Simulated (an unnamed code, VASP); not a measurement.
# Zn5Se2S3 in two plane-wave programs, part 2 of 2

Aim: how closely do two programs agree when they are given the same cell, functional and k mesh? The cell is invented: As first built, before any earlier steps moved the atoms (in the runner's words): Se for half of the S in the ZnS structure of space group R3m. It may not be a known or stable phase. The cell is taken from a series of runs on this material, whose earlier steps may have relaxed, scaled, displaced or heated it; both programs get it as it stands.

VASP 6.6.1 and the unnamed code.

So far. Step 2 (VASP: single point, PBE): The run ends at a pressure of -0.05 GPa, with forces up to 0.012 eV/Å.

## 5. VASP: single point, LDA

Level of this step: LDA; plane waves and PAW (Zn, S, Se); invented cell (VASP).

With cell and atoms fixed, the geometry can't cause a difference; cores, projectors, grids and the points listed under the comparison can.

INCAR

```
SYSTEM = Zn5Se2S3
PREC = Accurate
ENCUT = 400
EDIFF = 1E-06
NELM = 120
ISMEAR = 0
SIGMA = 0.01
LREAL = .FALSE.
ALGO = Normal
GGA = PW92
NBANDS = 55
LORBIT = 11
LWAVE = .FALSE.
LCHARG = .FALSE.
ISIF = 2
LASPH = .TRUE.
GGA_COMPAT = .FALSE.
EFERMI = MIDGAP
KPAR = 2
```

POSCAR

```
Zn5Se2S3
1.0
    3.9275347800      0.0000000000      0.0000000000
    1.9637673900      3.4013448940      0.0000000000
    1.9637673900     -1.1337816310     16.0982367330
Zn S Se
5 3 2
Direct
    0.2002885778      0.3998557111      0.1995671333
    0.7265703852      0.1367148074      0.4101444222
    0.9310768234      0.5344615883      0.6033847649
    0.0071326572      0.9964336714      0.9893010142
    0.4688484738      0.2655757631      0.7967272893
    0.1047391220      0.9476304390      0.8428913170
    0.5666882214      0.2166558893      0.6499676679
    0.0291007720      0.4854496140      0.4563488420
    0.3027578948      0.3486210526      0.0458631578
    0.8294790724      0.0852604638      0.2557813914
```

KPOINTS

```
Automatic mesh
0
Gamma
8 8 8
0 0 0
```

The projector-augmented-wave data sets are Zn, S and Se (LDA family, release 64).

Launch:

```sh
> mpirun -np 2 vasp_std
```

Numbers of over 12 decimals in the logs are rounded to 6 here.

What it wrote:

```text
[banner, memory and clock lines left out]
running    2 mpi-ranks, on    1 nodes
[...]
|                                                                             |
|               ----> ADVICE to this user running VASP <----                  |
|                                                                             |
|     You enforced a specific xc type in the INCAR file but a different       |
|     [... a line on the potential file left out ...]
|     I HOPE YOU KNOW WHAT YOU ARE DOING!                                     |
|                                                                             |

 LDA part: xc-table for (Slater(with rela. corr.)+PW92), standard interpolation
 POSCAR, INCAR and KPOINTS ok, starting setup
[...]
entering main loop
       N       E                     dE             d eps       ncg     rms          rms(c)
DAV:   1     0.660202827140E+03    0.66020E+03   -0.34906E+04  7150   0.161E+03
DAV:   2     0.518405788688E+02   -0.60836E+03   -0.58630E+03  7174   0.395E+02
DAV:   3    -0.365507045666E+02   -0.88391E+02   -0.87005E+02  8001   0.144E+02
DAV:   4    -0.407346788289E+02   -0.41840E+01   -0.41651E+01  8414   0.318E+01
[...]
DAV:  13    -0.388937109299E+02    0.16353E-05   -0.90826E-05  9542   0.952E-02    0.231E-02
DAV:  14    -0.388937117772E+02   -0.84723E-06   -0.15555E-05  8380   0.272E-02    0.199E-02
DAV:  15    -0.388937119401E+02   -0.16293E-06   -0.55342E-06  8252   0.357E-02
   1 F= -.38893712E+02 E0= -.38893712E+02  d E =0.000000E+00
```

OUTCAR, selected parts (step 5):

```text
  Total       -7.5561361     -7.5561361     -7.5588858      0.0000000     -0.0000000      0.0000000
  in kB      -56.2938995    -56.2938995    -56.3143851      0.0000000     -0.0000000      0.0000000
  external PRESSURE =     -56.3007280 kB  Pullay stress =       0.0000000 kB

 POSITION                                       TOTAL-FORCE (eV/Angst)
 -----------------------------------------------------------------------------------
      1.96377      1.13378      3.21268        -0.000000      0.000000      0.058169
      3.92753      0.00000      6.60260         0.000000      0.000000      0.005039
      5.89130      1.13378      9.71343         0.000000     -0.000000     -0.024514
      3.92753      2.26756     15.92600         0.000000      0.000000      0.019349
      3.92753      0.00000     12.82590         0.000000     -0.000000     -0.036050
      3.92753      2.26756     13.56906        -0.000000      0.000000      0.030366
      3.92753      0.00000     10.46333         0.000000      0.000000      0.032983
      1.96377      1.13378      7.34641         0.000000      0.000000      0.025839
      1.96377      1.13378      0.73832        -0.000000     -0.000000     -0.051490
      3.92753      0.00000      4.11763        -0.000000     -0.000000     -0.059691
 -----------------------------------------------------------------------------------
    total drift:                                0.000094     -0.000054      0.002580

  FREE ENERGIE OF THE ION-ELECTRON SYSTEM (eV)
  ---------------------------------------------------
  free  energy   TOTEN  =       -38.8937119401 eV

  energy  without entropy=      -38.8937119401  energy(sigma->0) =      -38.89371194

[... 2 parts as in an earlier step ...]

[... 1 further part left out ...]
[key lines of the parts left out:]
E-fermi :   2.3800
```

The run ends at a pressure of -5.63 GPa, with forces up to 0.060 eV/Å.

## 6. The unnamed code: single point, LDA

The same cell, functional (in two slightly different forms) and mesh now go to the unnamed code, which takes its cutoff from its data sets.

The cell is taken from a series of runs on this material, whose earlier steps may have relaxed, scaled, displaced or heated it; both programs get it as it stands.

input.yaml

```yaml
crystal:
  lattice:
    - [3.92753478, 0.0, 0.0]
    - [1.96376739, 3.401344894, 0.0]
    - [1.96376739, -1.133781631, 16.098236733]
  atoms:
    - { symbol: Zn, position: [0.2002885778, 0.3998557111, 0.1995671333] }
    - { symbol: Zn, position: [0.7265703852, 0.1367148074, 0.4101444222] }
    - { symbol: Zn, position: [0.9310768234, 0.5344615883, 0.6033847649] }
    - { symbol: Zn, position: [0.0071326572, 0.9964336714, 0.9893010142] }
    - { symbol: Zn, position: [0.4688484738, 0.2655757631, 0.7967272893] }
    - { symbol: S, position: [0.104739122, 0.947630439, 0.842891317] }
    - { symbol: S, position: [0.5666882214, 0.2166558893, 0.6499676679] }
    - { symbol: Se, position: [0.3027578948, 0.3486210526, 0.0458631578] }
    - { symbol: S, position: [0.029100772, 0.485449614, 0.456348842] }
    - { symbol: Se, position: [0.8294790724, 0.0852604638, 0.2557813914] }
kpoints:
  mp_grid: { grid: [8, 8, 8] }
scf:
  occupations: { method: fixed }
hamiltonian:
  xc: lda
output:
  eigenvalues: true
  transmission:
    leads: [[0, 0]]
    kpoints: [[0.0, 0.0], [0.5, 0.0]]
    e_range: [-1.0, 2.11]
    de: 0.05
```

Launch:

```sh
> dft run input.yaml --threads 2 --pin off --max-ram 4096MiB --backend cpu --events-out ev --progress --plain --runs-dir out
```

What it wrote:

```text
[...]
Crystal: 10 atoms, lattice volume = 215.055 Å³
Basis set: ecut = 420 eV, 4247 PW (Γ)
Bands: 66, of which v1, the nominal top of the filled ones, is band 55 counted from 1 (54 counted from 0)
Symmetry: 6 space group operations
[...]
k-points: 65 of 512 (time reversal used)
[...]
crystal 0  : Zn5S3Se2, at the sites [0, 0], period 16.0982 Å: whole cells are its period
[...]
channels       : 0.000000e0 a spin
    conductance    : none, the energies end too early or step too widely for 300 K: set another output.transmission.e_range or a lower de, or, where they end at an eighth of basis.ecutwfc, a higher one
    slowest decay  : 0.1001 /Å at (0.0000, 0.0000)
[key lines of the parts left out:]
SCF converged after 9 iterations
Free energy (F): -29613.539970 eV
Fermi energy:    5.870206 eV
```

Wall time 56 s (2 threads of Arm Neoverse V2, shared host); peak memory 0.85 GiB.

## 7. Comparison

What differs besides the data sets and the points named for the pairs above, as far as they apply: VASP's log shows a relativistic correction to its local exchange, the unnamed code's none. Total energies have different zeros and are not compared.

Both answers:

```csv
quantity,unnamed code,VASP,difference
gap on the k mesh (eV),1.110,1.136,-0.026
```

A gap on the mesh is an upper bound, since the band edges may lie between its points.

## 8. Outcome

| Property | Result |
| --- | --- |
| difference in gap on the k mesh (single point, PBE) | 0.0022 eV |
| difference in gap on the k mesh (single point, LDA) | -0.026 eV |

In words: The difference in gap on the k mesh is -0.026 eV (single point, LDA), within the 0.08 eV picked in this series as the mark of a large difference. How closely two codes agree says nothing of how well the functional describes the real material.

[Lines on the potential files, build, host, timing and source positions are cut from VASP's logs without a mark.]

[Logs are printed without paths, hosts, clocks, repeated set-up lines and the standing remarks that a program may print on its own settings, such as how far it seeks lower states.]

[Hosts, paths, dates, database ids (printed as entryN), source tags and the programs' standing remarks are cut or masked in the printed files.]
